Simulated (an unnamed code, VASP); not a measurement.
# AlAs (honeycomb AlAs, 1 layer): VASP beside the unnamed code

Aim: how closely do two programs agree when they are given the same cell, functional and k mesh? Of the first pair: The structure shown is the start of the unnamed-code relaxation below; VASP solves that cell, so the two are compared at the walk's first step.

Method: plane waves, with VASP 6.6.1 beside it; PBE, in the unnamed code.

## (1) Set-up

The cell holds 2 atoms: 1 As and 1 Al. Its edges and angles: a = 4.070 Å, b = 4.070 Å, c = 15.500 Å, α = 90.0°, β = 90.0°, γ = 120.0°. Vacuum lies along c.

## (2) the unnamed code: relaxation, PBE

The unnamed code runs on its default PAW (the set named soft_2) files.

The two programs are compared at the cell with which this relaxation starts, whose forces are those of its first step.

input.yaml

```yaml
crystal:
  lattice:
    - [4.07, 0.0, 0.0]
    - [-2.035, 3.5247233934, 0.0]
    - [0.0, 0.0, 15.5]
  atoms:
    - { symbol: As, position: [0.6666666667, 0.3333333333, 0.4838709677] }
    - { symbol: Al, position: [0.3333333333, 0.6666666667, 0.5161290323] }
kpoints:
  mp_grid: { grid: [12, 12, 1] }
hamiltonian:
  xc: pbe
scf:
  occupations: { method: fermi_dirac, width: 0.05 }
  convergence: { dr2_threshold: 1.0e-08 }
efield:
  axis: 3
  dipole_correction: true
  ramp_position: 0.97
  ramp_width: 0.04
relax:
  f_tol: 0.01
  cell: { fix: [c, alpha, beta] }
output:
  write_potential: true
  write_density: true
  volumetric_format: npy
```

On the command line:

```
dft run input.yaml --threads 2 --pin off --max-ram 4096MiB --backend cpu --events-out ev --progress --plain --runs-dir out
```

Numbers of over 12 decimals in the logs are rounded to 6 here.

What it wrote:

```text
Warning: relax.cell: scf.convergence.dr2_threshold = 1e-8 eV is looser than the 2e-10 eV advised for a relaxation that steers and ends on the stress (1e-10 eV for each atom of the cell: 2). What an SCF threshold leaves in a stress goes as its square root, and in the free energy as the threshold itself, and one threshold admits the most on a small cell: [figures from the program's tests cut] Set scf.convergence.dr2_threshold to 2e-10 eV or tighter. The threshold is an SCF's pass mark: one that does not reach it within its budget of iterations ends unconverged, or closes short of it on a stop that the run arms, and scf.convergence.dr2_threshold's page says what that costs each kind of run
Engine: dft, aarch64-unknown-linux-gnu
Pseudopotentials: kind: paw
Pseudopotential: As, paw, valence charge 15, recommended cutoff 420 eV (normal), As.paw
Pseudopotential: Al, paw, valence charge 3, recommended cutoff 420 eV (normal), Al.paw
Functional definition: PBE
  parameter kappa = 0.804
  parameter beta = 0.066725
  exchange = pbe_x(kappa = kappa, mu = beta*pi^2/3)
  correlation = pbe_c(beta = beta)
Crystal: 2 atoms, lattice volume = 222.357 Å³
Basis set: ecut = 420 eV, 4359 PW (Γ), exchange–correlation on 60×60×216 points (8 copies of the dense FFT grid, shifted against one another)
Bands: 13, of which v1, the nominal top of the filled ones, is band 9 counted from 1 (8 counted from 0)
Symmetry: 6 space group operations
Space group: P3m1 (ITA 156), of the structure as read, at distance tolerance 6.1e-5 Å
k-points: 19 of 144 (time reversal used)
Non-local potential: As, projectors of the file, l = 0: 2, l = 1: 2, l = 2: 3, l = 3: 1
Non-local potential: Al, projectors of the file, l = 0: 2, l = 1: 2, l = 2: 1
PAW form: soft (Blöchl's): semilocal exchange-correlation on the pseudo side does not see the compensation charge
PAW one-centre angular grid: As, 590 points (default); XC on 64 Gauss nodes
PAW one-centre angular grid: Al, 110 points (default); XC on 64 Gauss nodes
Initial density: superposition of atomic densities (neutral atoms: chi_scale 0, normalization atom), corrected by the library's trained network
Initial wavefunctions: pseudopotential atomic-orbital guess
Functional: x = pbe(κ = 0.804, μ = 0.219515), c = pbe(β = 0.066725)
SCF iter   1: F=—  HF=-5393.600713 eV  |F-HF|=—  |Δ(HF+E_count)|=         —  Δρ=1.93e-3  dr2=1.41e-2  ethr=1.77e-3  p=0.066 e·Å  D=5.39e-2 V/Å  ΔV_dip=-0.84 eV  dr2_dipole=1.08e-4  V_vac-E_F(+/−)=3.73/4.57 eV  ⟨swp⟩=6.9  Hψ=1723  notcnv=0
efield: sawtooth ramp at fractional position 0.9700 (set: `efield.ramp_position`, or a place that a band, a saddle search or an elastic batch's reference lends), width 0.0400; the density the first Hamiltonian is built on has a dipole p = 0.066 e·Å; the dipole correction subtracts the counter field D = 5.39e-2 V/Å, which shifts the + side's vacuum level by -0.84 eV against the − side's; the planar-averaged density in the ramp window peaks in size at 7.3e-5 e/Å³
preconditioner: auto → none  [insulator: Δε(μ)=1.684 eV  Ē_g=8.501 eV  σ=0.050 eV  W_gap=1.00  n_scr=14 (ndim 8)  ℏωp=7.0 eV  f_vac=0.691  D(μ)=0.00/eV (n_scr^D=0)  ε∞_Penn≈1.7]
SCF iter   2: F=—  HF=-5393.602832 eV  |F-HF|=—  |Δ(HF+E_count)|=   2.12e-3  Δρ=8.92e-4  dr2=5.02e-3  ethr=7.85e-5  p=0.058 e·Å  D=4.73e-2 V/Å  ΔV_dip=-0.73 eV  dr2_dipole=9.73e-4  V_vac-E_F(+/−)=3.91/4.64 eV  ⟨swp⟩=2.5  Hψ=535  notcnv=0
SCF iter   3: F=—  HF=-5393.603710 eV  |F-HF|=—  |Δ(HF+E_count)|=   8.78e-4  Δρ=5.69e-4  dr2=4.14e-3  ethr=2.79e-5  p=0.078 e·Å  D=6.37e-2 V/Å  ΔV_dip=-0.99 eV  dr2_dipole=8.85e-4  V_vac-E_F(+/−)=3.78/4.77 eV  ⟨swp⟩=2.4  Hψ=388  notcnv=0
SCF iter   4: F=—  HF=-5393.603147 eV  |F-HF|=—  |Δ(HF+E_count)|=   5.63e-4  Δρ=1.92e-4  dr2=8.13e-5  ethr=2.30e-5  p=0.069 e·Å  D=5.59e-2 V/Å  ΔV_dip=-0.87 eV  dr2_dipole=3.03e-6  V_vac-E_F(+/−)=3.87/4.73 eV  ⟨swp⟩=2.1  Hψ=358  notcnv=0
SCF iter   5: F=—  HF=-5393.603281 eV  |F-HF|=—  |Δ(HF+E_count)|=   1.34e-4  Δρ=5.63e-5  dr2=5.17e-6  ethr=4.52e-7  p=0.069 e·Å  D=5.64e-2 V/Å  ΔV_dip=-0.87 eV  dr2_dipole=4.28e-8  V_vac-E_F(+/−)=3.87/4.74 eV  ⟨swp⟩=2.1  Hψ=384  notcnv=0
SCF iter   6: F=—  HF=-5393.603309 eV  |F-HF|=—  |Δ(HF+E_count)|=   2.84e-5  Δρ=6.10e-6  dr2=9.97e-8  ethr=2.87e-8  p=0.069 e·Å  D=5.65e-2 V/Å  ΔV_dip=-0.88 eV  dr2_dipole=2.56e-9  V_vac-E_F(+/−)=3.87/4.74 eV  ⟨swp⟩=2.1  Hψ=368  notcnv=0
SCF iter   7: F=-5393.603309 eV  HF=-5393.603309 eV  |F-HF|=6.99e-10  |Δ(HF+E_count)|=   6.92e-8  Δρ=1.37e-6  dr2=5.41e-9  ethr=5.56e-11  p=0.069 e·Å  D=5.65e-2 V/Å  ΔV_dip=-0.88 eV  dr2_dipole=3.64e-10  V_vac-E_F(+/−)=3.87/4.74 eV  ⟨swp⟩=9.5  Hψ=1419  notcnv=0
[...]
SCF iter   5: F=—  HF=-5393.606484 eV  |F-HF|=—  |Δ(HF+E_count)|=   1.17e-5  Δρ=7.41e-6  dr2=9.45e-8  ethr=1.85e-8  p=0.067 e·Å  D=5.45e-2 V/Å  ΔV_dip=-0.85 eV  dr2_dipole=2.21e-9  V_vac-E_F(+/−)=3.88/4.72 eV  ⟨swp⟩=2.0  Hψ=290  notcnv=0
SCF iter   6: F=-5393.606484 eV  HF=-5393.606484 eV  |F-HF|=4.34e-9  |Δ(HF+E_count)|=   9.34e-8  Δρ=1.54e-6  dr2=3.67e-9  ethr=5.56e-11  p=0.067 e·Å  D=5.46e-2 V/Å  ΔV_dip=-0.85 eV  dr2_dipole=1.90e-11  V_vac-E_F(+/−)=3.88/4.72 eV  ⟨swp⟩=7.2  Hψ=1474  notcnv=0
SCF 2 converged in 6 iterations: F = -5393.606484 eV  dr2 = 3.67e-9
relax step   2: F+E_penalty+E_count = -5393.60648370 eV  Δ(F+E_penalty+E_count) = -3.175e-3 eV  max|allowed force component| = 5.847e-2 eV/Å  Δτ_max = 0.0115 Å  P = -0.080 GPa  Ω = 221.349 Å³  energy of the carried Pulay correction = +3.697e-5 eV  fix = [c, alpha, beta]  reactions: c -0.020 GPa  (6 SCF iters, accepted)
[...]
relax step   3: F+E_penalty+E_count = -5393.60766282 eV  Δ(F+E_penalty+E_count) = -1.179e-3 eV  max|allowed force component| = 7.665e-3 eV/Å  Δτ_max = 0.0159 Å  P = +0.001 GPa  Ω = 220.955 Å³  energy of the carried Pulay correction = +5.146e-5 eV  fix = [c, alpha, beta]  reactions: c -0.002 GPa  (6 SCF iters, accepted)
[...]
relax step   4: F+E_penalty+E_count = -5393.60761270 eV  Δ(F+E_penalty+E_count) = +5.012e-5 eV  max|allowed force component| = 7.688e-3 eV/Å  Δτ_max = 0.0000 Å  P = +0.001 GPa  Ω = 220.955 Å³  fix = [c, alpha, beta]  reactions: c -0.003 GPa  stress off target by 2.71e-3 GPa on what of the cell is left free  SCF on the basis re-selected at this cell (its energy is not comparable with the rows above)  (4 SCF iters)
basis re-selected at this cell: Δ(F+E_penalty+E_count) = +5.012e-5 eV, ΔP = -0.000 GPa vs the last step (what re-selecting the basis moved, of the pressure what is left beyond the Pulay correction that the steps carried, after the strain that the cell walked since its last selection, with what the two solves' SCF thresholds leave and, on support functions, any second-order correction that the steps lacked; it is no m [...]
SCF converged after 4 iterations
Free energy (F): -5393.607613 eV
Harris-Foulkes:  -5393.607613 eV  (|F-HF|=3.82e-11)
Internal energy: -5393.607613 eV  (E = F + TS)
E sigma→0 (E₀):  -5393.607613 eV
Fermi energy:    -1.956554 eV
Dipole field:    D = 0.051393 V/Å  (p = 0.062754 e·Å, saw-weighted, corrected)
Work function:   Φ+ = 3.9122 eV   Φ− = 4.7087 eV
Levels:          The Fermi level and band energies are counted from a zero that moves with the ramp; work functions are not
--- Per-component energies (eV) ---
  E_band       = -426.661042
  E_kinetic    = 124.039527
  E_local      = -6146.454399  (includes V_loc(G=0)·N_el)
  E_nonlocal   = -659.852818
  E_hartree    = 3066.882490
  E_xc         = -117.397228
  E_vxc        = -106.051870  (∫ρ·V_xc dr)
  E_paw        = -2302.837482  (= ΣΔE_a)
  E_vpaw       = 227.896014  (= ΣTr[D̂ρ^β])
  E_aug_tail   = 0.000006  (compensation charges beyond the density's cutoff)
  E_efield     = 0.001613  (sawtooth field / dipole correction)
  E_vefield    = -0.002892  (∫n·V_field dr)
  E_ewald      = 642.010679
  E_smearing   = -0.000000  (= −TS)
  E_closure    = -0.000000  (closes the sum)
  Σ components = -5393.607613   (vs F -5393.607613, Δ=0.00e0)
--- Forces (eV/Å), atoms counted from 1 ---
  atom   1  As     0.00000000     0.00000000     0.00769104
  atom   2  Al     0.00000000    -0.00000000    -0.00768585
  max |Σ_I F_I| component: 5.20e-6 eV/Å
--- Stress (GPa, compression-positive) ---
        0.002706       0.000000      -0.000000
        0.000000       0.002706       0.000000
       -0.000000       0.000000      -0.002514
  P = ⅓ Tr σ = 0.0010 GPa (0.010 kbar)
--- Band table (eV; the first three rows and the last of 19) ---
  k-point 0: bands = [... 5 lower, -13.6946, -4.8758, -3.4105, -3.4105, -1.1333, 0.8762, 1.8900, 1.8900]
  k-point 1: bands = [... 5 lower, -13.6396, -4.8567, -3.9397, -3.5092, -0.6745, 0.9857, 1.7967, 2.1328]
  k-point 2: bands = [... 5 lower, -13.4805, -5.2474, -4.4020, -3.7504, -0.1556, 1.0237, 2.0899, 2.5979]
  k-point 18: bands = [... 5 lower, -12.4273, -7.7590, -6.0337, -2.8402, -0.6862, 2.1859, 3.4430, 4.1113]
--- Relaxed structure (3 steps of the walk, 3 accepted, 1 SCFs on fresh bases) ---
  F+E_penalty+E_count = -5393.60761270 eV   max|allowed force component| = 7.688e-3 eV/Å   (the final SCF, on the basis selected at the relaxed cell)
  cell:  # Å, volume = 220.9546 Å³
    - [4.057143, 0, 0]
    - [-2.028572, 3.513589, 0]
    - [0, 0, 15.5]
  atoms:
    - { symbol: As, position: [0.666667, 0.333333, 0.485640] }
    - { symbol: Al, position: [0.333333, 0.666667, 0.514360] }
```

Wall time 7.7 s (2 threads of Arm Neoverse V2, shared host); peak memory 0.42 GiB.

The column dr2 measures how far the density is from self-consistency, as an energy; F and HF (Harris–Foulkes) agree once it is small.

## (3) VASP: single point, PBE, start cell, pair 1

The same cell, functional, mesh and smearing now go to VASP, with its own data sets.

Lines of VASP's logs that name or quote its potential files are left out.

INCAR

```
SYSTEM = AlAs
PREC = Accurate
ENCUT = 400
EDIFF = 1E-06
NELM = 120
ISMEAR = -1
SIGMA = 0.05
LREAL = .FALSE.
ALGO = Normal
GGA = PE
NBANDS = 10
LORBIT = 11
LWAVE = .FALSE.
LCHARG = .FALSE.
ISIF = 2
LDIPOL = .TRUE.
IDIPOL = 3
DIPOL = 0.5 0.5 0.5
LVHAR = .TRUE.
LASPH = .TRUE.
GGA_COMPAT = .FALSE.
EFERMI = MIDGAP
NELMDL = -8
```

POSCAR

```
AlAs
1.0
    4.0700000000      0.0000000000      0.0000000000
   -2.0350000000      3.5247230000      0.0000000000
    0.0000000000      0.0000000000     15.5000000000
As Al
1 1
Direct
    0.6666667140      0.3333334279      0.4838709677
    0.3333334279      0.6666668558      0.5161290323
```

KPOINTS

```
Automatic mesh
0
Gamma
12 12 1
0 0 0
```

PAW data sets: As and Al (PBE family, release 64).

On the command line:

```
mpirun -np 1 vasp_std
```

What it wrote:

```text
[banner, memory and clock lines left out]
running    1 mpi-ranks, on    1 nodes
 distrk:  each k-point on    1 cores,    1 groups
 distr:  one band on    1 cores,    1 groups

 POSCAR found type information on POSCAR AsAl
 POSCAR found :  2 types and       2 ions
 LDA part: xc-table for (Slater+PW92), standard interpolation
 POSCAR, INCAR and KPOINTS ok, starting setup
 FFT: planning ... GRIDC
 FFT: planning ... GRID_SOFT
 FFT: planning ... GRID
 WAVECAR not read
 entering main loop
       N       E                     dE             d eps       ncg     rms          rms(c)
DAV:   1     0.306868243269E+02    0.30687E+02   -0.20895E+03   380   0.419E+02
DAV:   2    -0.545700872539E+01   -0.36144E+02   -0.33779E+02   524   0.760E+01
DAV:   3    -0.876720399476E+01   -0.33102E+01   -0.33026E+01   484   0.279E+01
DAV:   4    -0.885354244441E+01   -0.86338E-01   -0.86324E-01   618   0.538E+00
DAV:   5    -0.885378145048E+01   -0.23901E-03   -0.23900E-03   538   0.300E-01
DAV:   6    -0.885378965440E+01   -0.82039E-05   -0.82036E-05   584   0.461E-02
DAV:   7    -0.885378973204E+01   -0.77636E-07   -0.77393E-07   554   0.442E-03
DAV:   8    -0.885378973439E+01   -0.23541E-08   -0.23812E-08   512   0.726E-04    0.340E+00
DAV:   9    -0.845134531126E+01    0.40244E+00   -0.10851E+00   460   0.333E+00    0.186E+00
DAV:  10    -0.838855974995E+01    0.62786E-01   -0.27481E-01   584   0.194E+00    0.768E-01
DAV:  11    -0.837789953103E+01    0.10660E-01   -0.30756E-02   582   0.786E-01    0.170E-01
DAV:  12    -0.837646313505E+01    0.14364E-02   -0.54105E-03   578   0.308E-01    0.901E-02
DAV:  13    -0.837560575302E+01    0.85738E-03   -0.94067E-04   560   0.133E-01    0.351E-02
DAV:  14    -0.837501861327E+01    0.58714E-03   -0.91422E-04   514   0.104E-01    0.305E-02
DAV:  15    -0.837544573984E+01   -0.42713E-03   -0.30902E-04   408   0.736E-02    0.158E-02
DAV:  16    -0.837548161022E+01   -0.35870E-04   -0.62174E-05   476   0.331E-02    0.936E-03
DAV:  17    -0.837562355528E+01   -0.14195E-03   -0.78098E-05   436   0.309E-02    0.106E-02
DAV:  18    -0.837568343669E+01   -0.59881E-04   -0.24378E-06   500   0.696E-03    0.495E-03
DAV:  19    -0.837590832106E+01   -0.22488E-03   -0.34121E-05   452   0.184E-02    0.258E-03
DAV:  20    -0.837594722626E+01   -0.38905E-04   -0.29278E-06   480   0.572E-03    0.101E-03
DAV:  21    -0.837596511548E+01   -0.17889E-04   -0.15616E-06   456   0.412E-03    0.859E-04
DAV:  22    -0.837596785743E+01   -0.27419E-05   -0.12680E-07   498   0.126E-03    0.309E-04
DAV:  23    -0.837596990885E+01   -0.20514E-05   -0.14016E-07   418   0.118E-03    0.368E-04
DAV:  24    -0.837597043056E+01   -0.52171E-06   -0.46035E-08   474   0.640E-04
   1 F= -.83759704E+01 E0= -.83759704E+01  d E =-.196033E-08
```

(Part 1 of 2 ends here.)

[Lines on the potential files, build, host, timing and source positions are cut from VASP's logs without a mark.]

[Logs are printed without paths, hosts, clocks, repeated set-up lines and the standing remarks that a program may print on its own settings, such as how far it seeks lower states.]

[Hosts, paths, dates, database ids (printed as entryN), source tags and the programs' standing remarks are cut or masked in the printed files.]

[VASP runs that did not converge can be left out without a line of their own.]
